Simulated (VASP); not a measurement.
# Na3SF (R-3m) in VASP: a series of runs

One crystal, Na3SF, is run at these levels: PBEsol; tasks: single point.

Everything below comes from runs of VASP 6.6.1. Logs are shortened: lines on timing, memory, paths and dates and some standing lists are left out, and cuts for length are marked.

## Step 1: The cell of the first run

The structure is trigonal, space group R-3m (No. 166). Conventional cell: a = 7.238 Å, b = 7.238 Å, c = 8.998 Å, α = 90.00°, β = 90.00°, γ = 120.00°. F (site symmetry -3m) has 12 Na at 3.62 to 3.66 Å as nearest neighbours. Around S (site symmetry -3m) lie 6 Na at 2.57 Å. Na (site symmetry 2/m) is surrounded by 2 S at 2.57 Å.

The cell was built by a generator and needn't be a form met in nature.

## Step 2: Single point, PBEsol (strain trig of +0.005)

Contents of INCAR:

```
  PREC = Accurate
  ENCUT = 520
  EDIFF = 1E-7
  ISMEAR = 0
  SIGMA = 0.01
  LREAL = F
  LASPH = T
  NELM = 80
  ALGO = Normal
  ISIF = 2
  LWAVE = F
  LCHARG = F
  GGA = PS
  NBANDS = 25
```

Contents of KPOINTS:

```
regular mesh
0
Gamma
  4 4 4
```

Contents of POSCAR:

```
Na3SF
1.0
    5.1434997750      0.0257174989      0.0257174989
    0.0257174989      5.1434997750      0.0257174989
    0.0257174989      0.0257174989      5.1434997750
F S Na
1 1 3
Direct
    0.0000000000      0.0000000000      0.0000000000
    0.5000000000      0.5000000000      0.5000000000
    0.5000000000      0.5000000000      0.0000000000
    0.5000000000      0.0000000000      0.5000000000
    0.0000000000      0.5000000000      0.5000000000
```

Potentials or basis: VASP PAW PBE potentials, release 64 (F, S, Na_pv).

The run is started by

```console
cat potpaw_PBE.64/F/POTCAR potpaw_PBE.64/S/POTCAR potpaw_PBE.64/Na_pv/POTCAR > POTCAR
mpirun -np 1 vasp_std > vasp.out
```

OUTCAR:

```text
PREC = Accurate
   ENCUT = 520
   EDIFF = 1E-7
   ISMEAR = 0
   LREAL = F
   LASPH = T
   NELM = 80
   ISIF = 2
   GGA = PS

 ion  position               nearest neighbor table
   1  0.000  0.000  0.000-
   2  0.500  0.500  0.500-   4 2.57   5 2.57   4 2.57   5 2.57   3 2.57   3 2.57
   3  0.500  0.500  0.000-   2 2.57   2 2.57
   4  0.500  0.000  0.500-   2 2.57   2 2.57
   5  0.000  0.500  0.500-   2 2.57   2 2.57

  LATTYP: Found a trigonal (rhomboedric) cell.
 ALAT       =     5.1436283609
 COS(alpha) =     0.0100244988

  Lattice vectors:

 A1 = (   5.1434997750,   0.0257174989,   0.0257174989)
 A2 = (   0.0257174989,   5.1434997750,   0.0257174989)
 A3 = (   0.0257174989,   0.0257174989,   5.1434997750)

Analysis of symmetry for initial positions (statically):
=====================================================================
 Subroutine PRICEL returns:
 Original cell was already a primitive cell.

 Routine SETGRP: Setting up the symmetry group for a
 trigonal (rhombohedral) supercell.

 Subroutine GETGRP returns: Found 12 space group operations
 (whereof 12 operations were pure point group operations)
 out of a pool of 12 trial point group operations.

The static configuration has the point symmetry D_3d.

Analysis of symmetry for dynamics (positions and initial velocities):
=====================================================================
 Subroutine PRICEL returns:
 Original cell was already a primitive cell.

 Routine SETGRP: Setting up the symmetry group for a
 trigonal (rhombohedral) supercell.

 Subroutine GETGRP returns: Found 12 space group operations
 (whereof 12 operations were pure point group operations)
 out of a pool of 12 trial point group operations.

The dynamic configuration has the point symmetry D_3d.

 Subroutine INISYM returns: Found 12 space group operations
 (whereof 12 operations are pure point group operations),
 and found     1 'primitive' translations

----------------------------------------------------------------------------------------

                                     Primitive cell

  volume of cell :     136.0641

  direct lattice vectors                    reciprocal lattice vectors
     5.143499775  0.025717499  0.025717499     0.194429824 -0.000967313 -0.000967313
     0.025717499  5.143499775  0.025717499    -0.000967313  0.194429824 -0.000967313
     0.025717499  0.025717499  5.143499775    -0.000967313 -0.000967313  0.194429824

  length of vectors
     5.143628361  5.143628361  5.143628361     0.194434636  0.194434636  0.194434636

  position of ions in fractional coordinates (direct lattice)
     0.000000000  0.000000000  0.000000000
     0.500000000  0.500000000  0.500000000
     0.500000000  0.500000000  0.000000000
     0.500000000  0.000000000  0.500000000
     0.000000000  0.500000000  0.500000000

  ion indices of the primitive-cell ions
   primitive index   ion index
                 1           1
                 2           2
                 3           3
                 4           4
                 5           5

----------------------------------------------------------------------------------------

 KPOINTS: regular mesh

Automatic generation of k-mesh.
 Grid dimensions read from file:
 generate k-points for:    4    4    4

 Generating k-lattice:

  Cartesian coordinates                     Fractional coordinates (reciprocal lattice)
     0.048607456 -0.000241828 -0.000241828     0.250000000  0.000000000  0.000000000
    -0.000241828  0.048607456 -0.000241828     0.000000000  0.250000000  0.000000000
    -0.000241828 -0.000241828  0.048607456     0.000000000  0.000000000  0.250000000

  Length of vectors
     0.048608659  0.048608659  0.048608659

  Shift w.r.t. Gamma in fractional coordinates (k-lattice)
     0.000000000  0.000000000  0.000000000

 Subroutine IBZKPT returns following result:
 ===========================================

 Found     13 irreducible k-points:

 Following reciprocal coordinates:
            Coordinates               Weight
  0.000000  0.000000  0.000000      1.000000
  0.250000 -0.000000 -0.000000      6.000000
  0.500000 -0.000000 -0.000000      3.000000
  0.250000  0.250000 -0.000000      6.000000
  0.500000  0.250000 -0.000000     12.000000
 -0.250000  0.250000  0.000000      6.000000
  0.500000  0.500000 -0.000000      3.000000
  0.250000  0.250000  0.250000      2.000000
  0.500000  0.250000  0.250000      6.000000
 -0.250000  0.250000  0.250000      6.000000
  0.500000  0.500000  0.250000      6.000000
 -0.250000  0.500000  0.250000      6.000000
  0.500000  0.500000  0.500000      1.000000
   k-points           NKPTS =     13   k-points in BZ     NKDIM =     13   number of bands    NBANDS=     25
   number of dos      NEDOS =    301   number of ions     NIONS =      5
   total plane-waves  NPLWV =  64000
   dimension x,y,z NGX =    40 NGY =   40 NGZ =   40
   dimension x,y,z NGXF=    80 NGYF=   80 NGZF=   80
   ions per type =               1   1   3
   NGX,Y,Z   is equivalent  to a cutoff of  12.93, 12.93, 12.93 a.u.
   NGXF,Y,Z  is equivalent  to a cutoff of  25.86, 25.86, 25.86 a.u.
 SYSTEM =  unknown system
   PREC   = accura    normal or accurate (medium, high low for compatibility)
   ISTART =      0    job   : 0-new  1-cont  2-samecut
   ICHARG =      2    charge: 1-file 2-atom 10-const
   ISPIN  =      1    spin polarized calculation?
   LNONCOLLINEAR =      F non collinear calculations
   LSORBIT =      F    spin-orbit coupling
   LASPH  =      T    aspherical Exc in radial PAW
   ENCUT  =  520.0 eV  38.22 Ry    6.18 a.u.   9.56  9.56  9.56*2*pi/ulx,y,z
   NELM   =     80;   NELMIN=  2; NELMDL= -5     # of ELM steps
   EDIFF  = 0.1E-06   stopping-criterion for ELM
   LREAL  =      F    real-space projection
   EDIFFG = 0.1E-05   stopping-criterion for IOM
   NSW    =      0    number of steps for IOM
   IBRION =     -1    ionic relax: 0-MD 1-quasi-New 2-CG
   NFREE  =      0    steps in history (QN), initial steepest desc. (CG)
   ISIF   =      2    stress and relaxation
   ISYM   =      2    0-nonsym 1-usesym 2-fastsym
   POTIM  = 0.5000    time-step for ionic-motion
   TEBEG  =    0.0;   TEEND  =   0.0 temperature during run
   PSTRESS=    0.0 pullay stress
   NELECT =      34.0000    total number of electrons
   NUPDOWN=      -1.0000    fix difference up-down
   EMIN   =  10.00;   EMAX   =-10.00  energy-range for DOS
   EFERMI =   0.00;   METHOD = LEGACY
   ISMEAR =     0;   SIGMA  =   0.01  broadening in eV -4-tet -1-fermi 0-gaus
   EFERMI_NEDOS =   21; number of points for ismear=-14 and -15
   IALGO  =     38    algorithm
   IMIX   =      4    mixing-type and parameters
     AMIX     =   0.40;   BMIX     =  1.00
     AMIX_MAG =   1.60;   BMIX_MAG =  1.00
  volume/ion in A,a.u.               =      27.21       183.64
  Fermi-wavevector in a.u.,A,eV,Ry     =   1.031145  1.948582 14.466541  1.063261
  Thomas-Fermi vector in A             =   2.165279
   LORBIT       =      0    0 simple, 1 ext, 2 COOP (PROOUT), +10 PAW based schemes
   GGA     = PS    functional components
   LHFCALC =     F    Hartree Fock is set to
   AEXX    =    0.0000 exact exchange contribution
   IVDW    =     0    specifies the selected vdW correction
   LEPSILON=     F    determine dielectric tensor
   LRPA    =     F    only Hartree local field effects (RPA)
 non-spin polarized calculation
 Gauss-broadening in eV      SIGMA  =   0.01
  energy-cutoff  :      520.00
  volume of cell :      136.06
 maximum number of plane-waves:      3731
 NGX is ok and might be reduce to    40
   NGX = 19   NGY = 19   NGZ = 19

 number of electron      34.0000054 magnetization

 Free energy of the ion-electron system (eV)
  ---------------------------------------------------
  ext. energy  EPLUGINS =         0.00000000
  ---------------------------------------------------
  free energy    TOTEN  =       -16.83033801 eV

  energy without entropy =      -16.83033801  energy(sigma->0) =      -16.83033801

 E-fermi :  -1.7332     XC(G=0):  -6.7015

 val. band max:       -1.7925642099   @ k =   0.0000   0.0000   0.0000
 cond. band min:       0.8304298629   @ k =   0.0000   0.0000   0.0000
 fundamental gap:      2.6229940728
 Fermi energy:        -1.7331626450

 k-point     1 :       0.0000    0.0000    0.0000
  band No.  band energies     occupation
      1     -23.8879      2.00000
      2     -23.8835      2.00000
      3     -23.8835      2.00000
      4     -23.8771      2.00000
      5     -23.8771      2.00000
      6     -23.8736      2.00000
[... 17 lines left out ...]
     24       7.1010      0.00000
     25       7.1117      0.00000

 k-point     2 :       0.2500   -0.0000   -0.0000
  band No.  band energies     occupation
      1     -23.8860      2.00000
      2     -23.8821      2.00000
      3     -23.8819      2.00000
      4     -23.8779      2.00000
      5     -23.8772      2.00000
      6     -23.8744      2.00000
[... 17 lines left out ...]
     24       7.2435      0.00000
     25       7.5828      0.00000

 k-point     3 :       0.5000   -0.0000   -0.0000
  band No.  band energies     occupation
      1     -23.8834      2.00000
      2     -23.8800      2.00000
      3     -23.8800      2.00000
      4     -23.8799      2.00000
      5     -23.8770      2.00000
      6     -23.8758      2.00000
[... 244 lines left out ...]
 k-point    12 :      -0.2500    0.5000    0.2500
  band No.  band energies     occupation
      1     -23.8888      2.00000
      2     -23.8884      2.00000
      3     -23.8851      2.00000
      4     -23.8732      2.00000
      5     -23.8692      2.00000
      6     -23.8689      2.00000
[... 17 lines left out ...]
     24       8.1742      0.00000
     25       8.5378      0.00000

 k-point    13 :       0.5000    0.5000    0.5000
  band No.  band energies     occupation
      1     -23.8941      2.00000
      2     -23.8914      2.00000
      3     -23.8914      2.00000
      4     -23.8661      2.00000
      5     -23.8661      2.00000
      6     -23.8639      2.00000
[... 17 lines left out ...]
     24       6.2281      0.00000
     25       7.7026      0.00000

------------------------ aborting loop because EDIFF is reached ----------------------------------------

  FORCE on cell =-STRESS in cart. coord.  units (eV):
  Direction    XX          YY          ZZ          XY          YZ          ZX
  --------------------------------------------------------------------------------------
  -------------------------------------------------------------------------------------
  Total       -0.0720848     -0.0720848     -0.0720848     -0.0370883     -0.0370883     -0.0370883
  in kB       -0.8488105     -0.8488105     -0.8488105     -0.4367209     -0.4367209     -0.4367209
  external PRESSURE =      -0.8488105 kB  Pullay stress =       0.0000000 kB

 VOLUME and BASIS-vectors are now :
 -----------------------------------------------------------------------------
  energy-cutoff  :      520.00
  volume of cell :      136.06
      direct lattice vectors                 reciprocal lattice vectors
     5.143499775  0.025717499  0.025717499     0.194429824 -0.000967313 -0.000967313
     0.025717499  5.143499775  0.025717499    -0.000967313  0.194429824 -0.000967313
     0.025717499  0.025717499  5.143499775    -0.000967313 -0.000967313  0.194429824

 POSITION                                       TOTAL-FORCE (eV/Angst)
 -----------------------------------------------------------------------------------
      0.00000      0.00000      0.00000         0.000000     -0.000000     -0.000000
      2.59747      2.59747      2.59747         0.000000     -0.000000     -0.000000
      2.58461      2.58461      0.02572         0.000000     -0.000000     -0.000000
      2.58461      0.02572      2.58461        -0.000000      0.000000      0.000000
      0.02572      2.58461      2.58461        -0.000000      0.000000     -0.000000
 -----------------------------------------------------------------------------------
    total drift:                               -0.000000     -0.000000     -0.000000

  FREE ENERGIE OF THE ION-ELECTRON SYSTEM (eV)
  ---------------------------------------------------
  free  energy   TOTEN  =       -16.8303380097 eV

  energy  without entropy=      -16.8303380097  energy(sigma->0) =      -16.83033801
```

It took 41 s on 1 thread of Intel Xeon Platinum 8259CL at 2.50GHz (Skylake/Cascade Lake), shared host; peak memory 0.25 GiB.

Results:

```
Free energy            : -16.8303 eV
Pressure               : -0.1 GPa
Band gap on the k mesh : 2.62 eV, direct
```

Caveat: the PAW data sets were made with another functional, which shifts forces and pressure a little.

[end of part 1 of 2]
